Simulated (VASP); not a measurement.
Wanted: the native input for a VASP 6.6.1 run.

| Property | Result |
| --- | --- |
| Task | relaxation of cell and atoms |
| Functional | PBE |
| Potentials or basis | VASP PAW PBE potentials, release 64 (Pr_3, Sb, Se), 4f in core |
| Cutoff | 500 eV |
| k mesh | 4 × 4 × 4 |
| Occupations | gaussian, width 0.1 eV |
| Spin | no spin polarisation |
| Dipole correction | no |
| Mended | yes |
| Further INCAR settings | ALGO = Normal; EDIFF = 1e-07; IBRION = 2; EDIFFG = -0.04; NSW = 90; ISIF = 3 |

The structure of Pr2SbSe2 lies in POSCAR:

```
Pr2SbSe2
1.0
    4.9515587500      0.0000000000      0.0000000000
    0.0000000000      4.9515587500      0.0000000000
    0.0000000000      0.0000000000      7.0472456600
Pr Sb Se
2 1 2
Direct
    0.5000000000      0.5000000000      0.7616805500
    0.5000000000      0.5000000000      0.2383194500
    0.0000000000      0.0000000000      0.0000000000
    0.0000000000      0.0000000000      0.2800140400
    0.0000000000      0.0000000000      0.7199859600
```

The cell was built from a structure type or drawn by symmetry, and may not be a known phase.

These files were run (other wordings do the same):

INCAR

```
SYSTEM = Pr2SbSe2
PREC = Accurate ; ENCUT = 500
EDIFF = 1E-7 ; ISMEAR = 0
SIGMA = 0.1 ; LREAL = .False.
LASPH = .True. ; NELM = 200
ALGO = Normal ; ISIF = 3
LWAVE = .False. ; LCHARG = .False.
GGA = PE ; IBRION = 2
NSW = 90 ; EDIFFG = -0.04
GGA_COMPAT = .False. ; NELMIN = 4
LMAXMIX = 6
```

KPOINTS

```
Automatic mesh
0
Gamma
  4 4 4
  0 0 0
```

Potentials or basis: VASP PAW PBE potentials, release 64 (Pr_3, Sb, Se), 4f in core.

Command:

```bash
$ cat potpaw_PBE.64/Pr_3/POTCAR potpaw_PBE.64/Sb/POTCAR potpaw_PBE.64/Se/POTCAR > POTCAR
$ mpirun -np 1 vasp_std > vasp.out
```

Results of the run:

```
Relaxed volume                        : 32.78 Å³/atom
Relaxed cell                          : a = 3.790 Å, b = 3.790 Å, c = 11.411 Å, α = 90.00°, β = 90.00°, γ = 90.00°
Space group after relaxing (to 0.1 Å) : P4/mmm (No. 123)
Energy gained by relaxing             : 2855.1 meV/atom
Ionic steps                           : 28
Pressure after relaxing               : 0.0 GPa
Largest force after relaxing          : 0.028 eV/Å
Band gap on the k mesh                : zero (an odd number of electrons rules out a gap without spin polarisation)
```

Caveat: the electronic state changed during the relaxation; a cell axis changed by over 15 % at a fixed basis, so the end point is rough; spin-orbit coupling is left out, which moves the levels of the heavy elements; this functional lacks dispersion, which binds the layers, so the pressure and a relaxed spacing across them are unreliable; the 4f electrons are frozen in the core, so they carry no moment and show no levels; the run has no spin polarisation.

It took 14 min on 1 thread of Intel(R) Xeon(R) 6975P-C (Granite Rapids) (shared host), peak memory 0.32 GiB.
